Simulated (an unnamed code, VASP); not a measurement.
# Cross-check of Ga24Si17O70 (amorphous 41Ga2O3-59SiO2 (mol %)) between VASP and the unnamed code, part 2 of 2

Wanted: the spread between two codes on one cell, functional and k mesh. Of the first pair: The structure shown is the start of the unnamed-code relaxation below; VASP solves that cell, so the two are compared at the walk's first step.

VASP 6.6.1 and the unnamed code.

So far. Step 3 (VASP: single point, PBE, start cell, pair 1): The run ends at a pressure of 3.36 GPa, with forces up to 3.4 eV/Å.

## Step 6: VASP: single point, PBE, relaxed cell, pair 2

Level of this step: PBE; plane waves and PAW (Ga_d, Si, O) (VASP).

The same cell, functional and mesh now go to VASP, with its own data sets.

The input, INCAR:

```
SYSTEM = Ga24Si17O70
PREC = Accurate
ENCUT = 600
EDIFF = 1E-06
NELM = 120
ISMEAR = 0
SIGMA = 0.01
LREAL = Auto
ALGO = Normal
GGA = PE
NBANDS = 480
LORBIT = 11
LWAVE = .FALSE.
LCHARG = .FALSE.
ISIF = 2
LASPH = .TRUE.
GGA_COMPAT = .FALSE.
EFERMI = MIDGAP
NCORE = 4
```

The input, POSCAR:

```
Ga24Si17O70
1.0
   11.0447680000     -0.2367710000      0.2905030000
   -0.2367710000     11.2706300000      0.1656650000
    0.2905030000      0.1656650000     11.2584250000
Ga Si O
24 17 70
Direct
    0.7151200000      0.9095400000      0.2799400000
    0.2726600000      0.8324000000      0.6910200000
    0.5328800000      0.2199900000      0.0016800000
    0.4542800000      0.9618300000      0.9655000000
    0.3562200000      0.8317200000      0.3021600000
    0.4289900000      0.5545500000      0.2934500000
    0.2536800000      0.7707500000      0.9827600000
    0.5095000000      0.0112600000      0.4706900000
    0.5813700000      0.5033300000      0.6779800000
    0.0530100000      0.6596300000      0.7562400000
    0.5357100000      0.7738000000      0.5368100000
    0.8366300000      0.7456700000      0.0516500000
    0.8585700000      0.2490300000      0.9781400000
    0.5568600000      0.7318500000      0.0984500000
    0.9711700000      0.0086000000      0.0918000000
    0.7222600000      0.4869400000      0.1107400000
    0.5075500000      0.7506800000      0.8084600000
    0.9844200000      0.4899800000      0.0309700000
    0.9175600000      0.9293900000      0.8340100000
    0.1512300000      0.0614700000      0.6339100000
    0.6781800000      0.9567200000      0.7204600000
    0.1991300000      0.0447800000      0.8819400000
    0.4594300000      0.0866900000      0.7436600000
    0.8730500000      0.4566100000      0.8042800000
    0.2575200000      0.4537100000      0.0931400000
    0.4952100000      0.5022500000      0.9544500000
    0.4574500000      0.0796100000      0.2458500000
    0.6709700000      0.6260100000      0.4008300000
    0.0611300000      0.4554600000      0.5558800000
    0.0949800000      0.7940800000      0.2337600000
[... 75 atom lines left out ...]
    0.7038100000      0.7759700000      0.1622000000
    0.9087500000      0.2337000000      0.1387100000
    0.4348600000      0.7134300000      0.2227900000
    0.8255200000      0.2934300000      0.7894400000
    0.4188700000      0.4726400000      0.6571700000
    0.5903900000      0.9617100000      0.0520400000
```

The input, KPOINTS:

```
Automatic mesh
0
Gamma
1 1 1
0 0 0
```

PAW data sets: Ga_d, Si and O (PBE family, release 64).

The run is started by

```console
$ mpirun -np 16 vasp_gam
```

Output:

```text
[... set-up lines as in an earlier step ...]
 entering main loop
       N       E                     dE             d eps       ncg     rms          rms(c)
DAV:   1     0.235879608078E+05    0.23588E+05   -0.32364E+05   968   0.306E+03
DAV:   2     0.557761943348E+04   -0.18010E+05   -0.17024E+05   960   0.965E+02
DAV:   3    -0.743571017802E+02   -0.56520E+04   -0.52931E+04  1352   0.387E+02
DAV:   4    -0.816442674513E+03   -0.74209E+03   -0.73117E+03  1312   0.149E+02
[...]
DAV:  19    -0.745498109608E+03    0.21220E-05   -0.11474E-05  1056   0.154E-02    0.547E-03
DAV:  20    -0.745498108058E+03    0.15494E-05   -0.55886E-06  1048   0.149E-02    0.171E-03
DAV:  21    -0.745498108434E+03   -0.37595E-06   -0.49970E-06   856   0.787E-03
   1 F= -.74549811E+03 E0= -.74549811E+03  d E =0.000000E+00
```

From OUTCAR (step 6):

```text
  Total        1.0853749      1.2220644      1.0936367     -0.0725495     -0.0621555      0.0640579
  in kB        1.2425093      1.3989880      1.2519673     -0.0830528     -0.0711540      0.0733318
  external PRESSURE =       1.2978215 kB  Pullay stress =       0.0000000 kB

 POSITION                                       TOTAL-FORCE (eV/Angst)
 -----------------------------------------------------------------------------------
      7.76431     10.12815      3.51011         0.011459      0.015968      0.016734
      3.01512      9.43159      7.99690         0.041960      0.001389     -0.001753
[...]
7.17457      3.97970      7.67151        -0.016322      0.039250      0.002486
     11.07602      5.63761      7.97111        -0.010813     -0.007967     -0.010165
      8.29586     10.61956     10.24961        -0.025711      0.000508      0.032260
      7.11343      8.60532      4.70515         0.008823      0.015309     -0.019404
     10.93606      6.32660     10.32370         0.010305      0.023100      0.021592
     10.93543      7.53015      3.40756        -0.001826     -0.010808      0.013501
      7.38436      8.65882      8.52012         0.016163     -0.006511     -0.026481
      2.30101      5.11464      6.62354         0.020299     -0.000488     -0.020887
      6.55342     10.43004      6.80281         0.013830      0.025873      0.010656
      3.48518      0.09978      8.32787         0.010061      0.003539     -0.007983
      0.96575      0.11574      8.74976        -0.016410     -0.014155     -0.001766
[...]
-----------------------------------------------------------------------------------
    total drift:                                0.017555      0.055112     -0.004063

  FREE ENERGIE OF THE ION-ELECTRON SYSTEM (eV)
  ---------------------------------------------------
  free  energy   TOTEN  =      -745.4981084341 eV

  energy  without entropy=     -745.4981084341  energy(sigma->0) =     -745.49810843

[... 1 part as in an earlier step ...]

[... 2 further parts left out ...]
[key lines of the parts left out:]
E-fermi :   3.2596
```

The run ends at a pressure of 0.13 GPa, with forces up to 0.082 eV/Å.

## Step 7: Comparison

What differs besides the data sets and the points named for the pairs above, as far as they apply: the cutoff is 420 eV in the unnamed code and 600 eV in VASP (PREC = Accurate, projectors in real space). Total energies have different zeros and are not compared.

Both answers:

| quantity | unnamed code | VASP | difference |
| --- | --- | --- | --- |
| pressure (GPa) | 0.00 | 0.13 | -0.13 |
| gap on the k mesh (eV) | 2.282 | 2.262 | +0.019 |

Forces on 7 of the 111 atoms, those with the largest forces and the largest differences (eV/Å; atoms numbered as in POSCAR):

| atom | unnamed code x, y, z | VASP x, y, z |
| --- | --- | --- |
| Ga15 | 0.002, -0.002, -0.002 | 0.037, 0.023, 0.057 |
| Ga20 | 0.005, 0.001, 0.002 | -0.021, 0.064, -0.033 |
| Si37 | -0.003, 0.000, -0.001 | 0.018, -0.016, 0.051 |
| Si40 | 0.000, 0.002, 0.003 | 0.002, -0.031, -0.059 |
| O80 | -0.001, -0.001, 0.000 | 0.010, 0.035, -0.044 |
| O86 | 0.000, 0.000, -0.004 | 0.025, 0.027, -0.073 |
| O107 | 0.001, 0.001, -0.003 | 0.031, -0.043, -0.026 |

The forces differ by 21 meV/Å r.m.s., where the r.m.s. force is 0.002 eV/Å in the unnamed code and 0.021 eV/Å in VASP: the atoms lie near their places of rest in the unnamed code, so a percentage would say little (all taken over all components). A gap on the mesh is an upper bound, since the band edges may lie between its points.

## Step 8: What came out

```yaml
r_m_s_force_difference_single_point_pbe_start_cell_pair_1: 2.5 % of the r.m.s. force
r_m_s_force_difference_single_point_pbe_relaxed_cell_pair_2: 21 meV/Å
```

In words: The r.m.s. force difference is 21 meV/Å (single point, PBE, relaxed cell, pair 2), beyond the 12 meV/Å picked in this series as the mark of a large difference. What causes the difference of the single point, PBE, relaxed cell, pair 2 pair stays open here. How closely two codes agree says nothing of how well the functional describes the real material.

[Lines on the potential files, build, host, timing and source positions are cut from VASP's logs without a mark.]

[Logs are printed without paths, hosts, clocks, repeated set-up lines and the standing remarks that a program may print on its own settings, such as how far it seeks lower states.]

[Hosts, paths, dates, database ids (printed as entryN), source tags and the programs' standing remarks are cut or masked in the printed files.]

[VASP runs that did not converge can be left out without a line of their own.]
